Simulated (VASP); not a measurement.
# PPb2 (P6mm) in VASP: density of states with PBEsol+D3

Aim: the density of states of PPb2 with PBEsol+D3.

All numbers are computed with VASP 6.6.1; they aren't measurements. Logs are shortened: lines on timing, memory, paths and dates and some standing lists are left out, and cuts for length are marked.

**1. Starting point**

Symmetry: P6mm, No. 183, hexagonal system. The conventional cell has a = 4.627 Å, b = 4.627 Å, c = 5.287 Å, α = 90.00°, β = 90.00°, γ = 120.00°. Around P (site symmetry 6mm) lie 12 Pb at 3.72 to 3.79 Å. Pb (site symmetry 3m) has 3 Pb at 2.67 Å as nearest neighbours.

The cell was built by a generator and needn't be a form met in nature.

**2. Density of states, PBEsol+D3**

Contents of POSCAR:

```
PPb2
1.0
    4.6265748400      0.0000000000      0.0000000000
   -2.3132874200      4.0067313400      0.0000000000
    0.0000000000      0.0000000000      5.2874868900
P Pb
1 2
Cartesian
    0.0000000000      0.0000000000      5.2704935416
    2.3132874431      1.3355771000      2.5782153027
   -0.0000000231      2.6711542400      2.5782153027
```

Contents of INCAR.step1:

```
SYSTEM = PPb2
PREC     = Accurate       ! precision mode
ENCUT    = 900            ! plane-wave cutoff, eV
EDIFF    = 1E-7           ! SCF threshold, eV
ISMEAR   = -5             ! smearing method
SIGMA    = 0.05           ! smearing width, eV
LREAL    = .FALSE.        ! projectors in reciprocal space
LASPH    = .TRUE.         ! aspherical terms in the spheres
NELM     = 60             ! most SCF steps
ALGO     = All            ! electronic algorithm
ISIF     = 2              ! what is computed and relaxed
LWAVE    = .FALSE.        ! write WAVECAR
LCHARG   = .TRUE.         ! write CHGCAR
GGA      = PS             ! functional
IVDW     = 11             ! dispersion correction
NBANDS   = 24             ! bands
```

Contents of KPOINTS.step1:

```
Automatic mesh
0
G
  7 7 5
  0 0 0
```

Contents of INCAR.step2:

```
SYSTEM = PPb2
PREC     = Accurate       ! precision mode
ENCUT    = 900            ! plane-wave cutoff, eV
EDIFF    = 1E-7           ! SCF threshold, eV
ISMEAR   = -5             ! smearing method
SIGMA    = 0.05           ! smearing width, eV
LREAL    = .FALSE.        ! projectors in reciprocal space
LASPH    = .TRUE.         ! aspherical terms in the spheres
NELM     = 60             ! most SCF steps
ALGO     = All            ! electronic algorithm
ISIF     = 2              ! what is computed and relaxed
LWAVE    = .FALSE.        ! write WAVECAR
LCHARG   = .FALSE.        ! write CHGCAR
GGA      = PS             ! functional
IVDW     = 11             ! dispersion correction
LORBIT   = 10             ! projections on sites
NBANDS   = 24             ! bands
NEDOS    = 1001           ! points of the DOS
ICHARG   = 11             ! starting density
```

Contents of KPOINTS.step2:

```
Automatic mesh
0
G
  11 11 8
  0 0 0
```

Potentials or basis: VASP PAW PBE potentials, release 64 (P_h, Pb_d).

Command:

```
$ cat potpaw_PBE.64/P_h/POTCAR potpaw_PBE.64/Pb_d/POTCAR > POTCAR
$ cp INCAR.step1 INCAR
$ cp KPOINTS.step1 KPOINTS
$ mpirun -np 1 vasp_std > vasp.out
$ cp INCAR.step2 INCAR
$ cp KPOINTS.step2 KPOINTS
$ mpirun -np 1 vasp_std > vasp.out
```

OUTCAR:

```text
SYSTEM = PPb2
   PREC = Accurate
   ENCUT = 900
   EDIFF = 1E-7
   ISMEAR = -5
   LREAL = .FALSE.
   LASPH = .TRUE.
   NELM = 60
   ISIF = 2
   GGA = PS
   IVDW = 11
   LORBIT = 10
   ICHARG = 11
 IVDW          = 11

 ion  position               nearest neighbor table
   1  0.000  0.000  0.997-
   2  0.667  0.333  0.488-   3 2.67   3 2.67   3 2.67
   3  0.333  0.667  0.488-   2 2.67   2 2.67   2 2.67

  LATTYP: Found a hexagonal cell.
 ALAT       =     4.6265748400
 C/A-ratio  =     1.1428512610

  Lattice vectors:

 A1 = (   4.6265748400,   0.0000000000,   0.0000000000)
 A2 = (  -2.3132874200,   4.0067313400,   0.0000000000)
 A3 = (   0.0000000000,   0.0000000000,   5.2874868900)

Analysis of symmetry for initial positions (statically):
=====================================================================
 Subroutine PRICEL returns:
 Original cell was already a primitive cell.

 Routine SETGRP: Setting up the symmetry group for a
 hexagonal supercell.

 Subroutine GETGRP returns: Found 12 space group operations
 (whereof 12 operations were pure point group operations)
 out of a pool of 24 trial point group operations.

The static configuration has the point symmetry C_6v.

Analysis of symmetry for dynamics (positions and initial velocities):
=====================================================================
 Subroutine PRICEL returns:
 Original cell was already a primitive cell.

 Routine SETGRP: Setting up the symmetry group for a
 hexagonal supercell.

 Subroutine GETGRP returns: Found 12 space group operations
 (whereof 12 operations were pure point group operations)
 out of a pool of 24 trial point group operations.

The dynamic configuration has the point symmetry C_6v.

 Subroutine INISYM returns: Found 12 space group operations
 (whereof 12 operations are pure point group operations),
 and found     1 'primitive' translations

----------------------------------------------------------------------------------------

                                     Primitive cell

  volume of cell :      98.0165

  direct lattice vectors                    reciprocal lattice vectors
     4.626574840  0.000000000  0.000000000     0.216142618  0.124789999  0.000000000
[... 94 lines left out ...]
   IBRION =     -1    ionic relax: 0-MD 1-quasi-New 2-CG
   NFREE  =      0    steps in history (QN), initial steepest desc. (CG)
   ISIF   =      2    stress and relaxation
   ISYM   =      2    0-nonsym 1-usesym 2-fastsym
   POTIM  = 0.5000    time-step for ionic-motion
   TEBEG  =    0.0;   TEEND  =   0.0 temperature during run
   PSTRESS=    0.0 pullay stress
   NELECT =      33.0000    total number of electrons
   NUPDOWN=      -1.0000    fix difference up-down
   EMIN   =  10.00;   EMAX   =-10.00  energy-range for DOS
   EFERMI =   0.00;   METHOD = LEGACY
   ISMEAR =    -5;   SIGMA  =   0.05  broadening in eV -4-tet -1-fermi 0-gaus
   EFERMI_NEDOS =   21; number of points for ismear=-14 and -15
   IALGO  =     58    algorithm
   IMIX   =      4    mixing-type and parameters
     AMIX     =   0.40;   BMIX     =  1.00
     AMIX_MAG =   1.60;   BMIX_MAG =  1.00
  volume/ion in A,a.u.               =      32.67       220.48
  Fermi-wavevector in a.u.,A,eV,Ry     =   1.138885  2.152180 17.647551  1.297058
  Thomas-Fermi vector in A             =   2.275589
   LORBIT       =     10    0 simple, 1 ext, 2 COOP (PROOUT), +10 PAW based schemes
   GGA     = PS    functional components
   LHFCALC =     F    Hartree Fock is set to
   AEXX    =    0.0000 exact exchange contribution
   IVDW    =    11    specifies the selected vdW correction
   LEPSILON=     F    determine dielectric tensor
   LRPA    =     F    only Hartree local field effects (RPA)
 non-spin polarized calculation
 Fermi weights with tetrahedron method with Bloechl corrections
  energy-cutoff  :      900.00
  volume of cell :       98.02
 maximum number of plane-waves:      6039
 NGX is ok and might be reduce to    48

 number of electron      32.9999999 magnetization

 Free energy of the ion-electron system (eV)
  ---------------------------------------------------
  ext. energy  EPLUGINS =         0.00000000
  ---------------------------------------------------
  free energy    TOTEN  =        -9.60422654 eV

  energy without entropy =       -9.60422654  energy(sigma->0) =       -9.60422654

 E-fermi :   4.4702     XC(G=0):  -9.2362

 val. band max:        4.4912570073   @ k =   0.1818   0.1818   0.3750
 cond. band min:       4.3747496190   @ k =   0.0000   0.0000   0.0000
 fundamental gap:     -0.1165073883
 Fermi energy:         4.4701843139

 k-point     1 :       0.0000    0.0000    0.0000
  band No.  band energies     occupation
      1     -13.3969      2.00000
      2     -13.2567      2.00000
      3     -13.2567      2.00000
      4     -13.0629      2.00000
      5     -13.0629      2.00000
      6     -12.7113      2.00000
[... 637 lines left out ...]
     23      10.4535      0.00000
     24      11.9138      0.00000

 [... further k-points ...]

------------------------ aborting loop because EDIFF is reached ----------------------------------------

 Edisp (eV)   -0.55777

 E8    (eV) :    -0.3673

  FORCE on cell =-STRESS in cart. coord.  units (eV):
  Direction    XX          YY          ZZ          XY          YZ          ZX
  --------------------------------------------------------------------------------------
  -------------------------------------------------------------------------------------
  Total       6.81932     6.81932    -6.89223     0.00000    -0.00000     0.00000
  in kB     111.46863   111.46862  -112.66035     0.00000    -0.00000     0.00000
  external pressure =       36.76 kB  Pullay stress =        0.00 kB

 VOLUME and BASIS-vectors are now :
 -----------------------------------------------------------------------------
  energy-cutoff  :      900.00
  volume of cell :       98.02
      direct lattice vectors                 reciprocal lattice vectors
     4.626574840  0.000000000  0.000000000     0.216142618  0.124789999  0.000000000
    -2.313287420  4.006731340  0.000000000     0.000000000  0.249579998  0.000000000
     0.000000000  0.000000000  5.287486890     0.000000000  0.000000000  0.189125764

 POSITION                                       TOTAL-FORCE (eV/Angst)
 -----------------------------------------------------------------------------------
      0.00000      0.00000      5.27049        -0.000000      0.000000      0.121070
      2.31329      1.33558      2.57822        -0.000000     -0.000000     -0.060535
     -0.00000      2.67115      2.57822         0.000000     -0.000000     -0.060535
 -----------------------------------------------------------------------------------
    total drift:                                0.000000      0.000000     -0.000446

  FREE ENERGIE OF THE ION-ELECTRON SYSTEM (eV)
  ---------------------------------------------------
  free  energy   TOTEN  =       -10.1619960353 eV

  energy  without entropy=      -10.1619960353  energy(sigma->0) =      -10.16199604

 total charge

# of ion       s       p       d       tot
------------------------------------------
    1        0.734   0.694   0.000   1.428
    2        1.357   0.927   9.831  12.115
    3        1.357   0.927   9.831  12.115
--------------------------------------------------
tot          3.447   2.547  19.663  25.657
```

Wall time 5.3 min (1 thread of Intel Xeon 6975P-C (Granite Rapids), shared host); peak memory 0.95 GiB.

What came out:

| Quantity | Value |
| --- | --- |
| Valence electrons inside the program's atomic spheres | P 1.43; Pb 12.12 |
| Dispersion energy per atom | -0.186 eV |

Levels at points of the mesh, in eV from the Fermi level:
```
           k point  band 14  band 15  band 16  band 17  band 18  band 19
(0.00, 0.00, 0.00)    -2.95    -0.69    -0.69    -0.10    -0.10     2.28
(0.00, 0.00, 0.50)    -1.20    -0.58    -0.58    -0.27     0.17     0.17
```

States per cell in windows of 0.5 eV (zero at the Fermi level; states under -8 eV left out):
| from (eV) | total | Pb2_p | Pb3_p | P1_p | Pb2_s | Pb3_s | Pb2_d |
| --- | --- | --- | --- | --- | --- | --- | --- |
| -8.0 | 0.47 | 0.02 | 0.02 | 0.00 | 0.11 | 0.11 | 0.00 |
| -7.5 | 0.29 | 0.02 | 0.02 | 0.00 | 0.08 | 0.08 | 0.00 |
| -7.0 | 0.23 | 0.01 | 0.01 | 0.00 | 0.07 | 0.07 | 0.00 |
| -6.5 | 0.16 | 0.01 | 0.01 | 0.00 | 0.05 | 0.05 | 0.00 |
| -6.0 | 0.13 | 0.01 | 0.01 | 0.00 | 0.04 | 0.04 | 0.00 |
| -5.5 | 0.12 | 0.01 | 0.01 | 0.00 | 0.04 | 0.04 | 0.00 |
| -5.0 | 0.09 | 0.01 | 0.01 | 0.00 | 0.03 | 0.03 | 0.00 |
| -4.5 | 0.09 | 0.01 | 0.01 | 0.00 | 0.02 | 0.02 | 0.00 |
| -4.0 | 0.25 | 0.04 | 0.04 | 0.00 | 0.02 | 0.02 | 0.00 |
| -3.5 | 0.42 | 0.09 | 0.09 | 0.01 | 0.01 | 0.01 | 0.00 |
| -3.0 | 0.81 | 0.15 | 0.15 | 0.03 | 0.00 | 0.00 | 0.00 |
| -2.5 | 1.12 | 0.14 | 0.14 | 0.07 | 0.00 | 0.00 | 0.01 |
| -2.0 | 0.90 | 0.13 | 0.13 | 0.05 | 0.00 | 0.00 | 0.01 |
| -1.5 | 0.69 | 0.08 | 0.08 | 0.06 | 0.01 | 0.01 | 0.01 |
| -1.0 | 1.35 | 0.06 | 0.06 | 0.20 | 0.03 | 0.03 | 0.01 |
| -0.5 | 1.46 | 0.06 | 0.06 | 0.25 | 0.03 | 0.03 | 0.01 |
| 0.0 | 1.20 | 0.09 | 0.09 | 0.19 | 0.02 | 0.02 | 0.01 |
| 0.5 | 0.74 | 0.09 | 0.09 | 0.08 | 0.02 | 0.02 | 0.01 |
| 1.0 | 0.90 | 0.12 | 0.12 | 0.09 | 0.02 | 0.02 | 0.01 |
| 1.5 | 1.23 | 0.18 | 0.18 | 0.11 | 0.03 | 0.03 | 0.01 |
| 2.0 | 1.01 | 0.15 | 0.15 | 0.09 | 0.02 | 0.02 | 0.01 |
| 2.5 | 1.07 | 0.18 | 0.18 | 0.08 | 0.02 | 0.02 | 0.01 |
| 3.0 | 0.51 | 0.09 | 0.09 | 0.01 | 0.01 | 0.01 | 0.01 |
| 3.5 | 0.43 | 0.06 | 0.06 | 0.01 | 0.01 | 0.01 | 0.01 |
| 4.0 | 0.49 | 0.06 | 0.06 | 0.01 | 0.00 | 0.00 | 0.02 |
| 4.5 | 0.66 | 0.09 | 0.09 | 0.01 | 0.01 | 0.01 | 0.03 |
| 5.0 | 0.64 | 0.09 | 0.09 | 0.01 | 0.01 | 0.01 | 0.02 |
| 5.5 | 0.63 | 0.07 | 0.07 | 0.01 | 0.01 | 0.01 | 0.02 |
| 6.0 | 0.53 | 0.05 | 0.05 | 0.01 | 0.01 | 0.01 | 0.02 |
| 6.5 | 0.84 | 0.06 | 0.06 | 0.01 | 0.02 | 0.02 | 0.03 |
| 7.0 | 1.40 | 0.07 | 0.07 | 0.02 | 0.02 | 0.02 | 0.05 |
| 7.5 | 1.40 | 0.06 | 0.06 | 0.03 | 0.01 | 0.01 | 0.05 |

Caveat: the PAW data sets were made with another functional, which shifts forces and pressure a little; pairwise dispersion overbinds metals, which lowers pressure and volume; tetrahedron occupations give inexact forces and stress in metals.
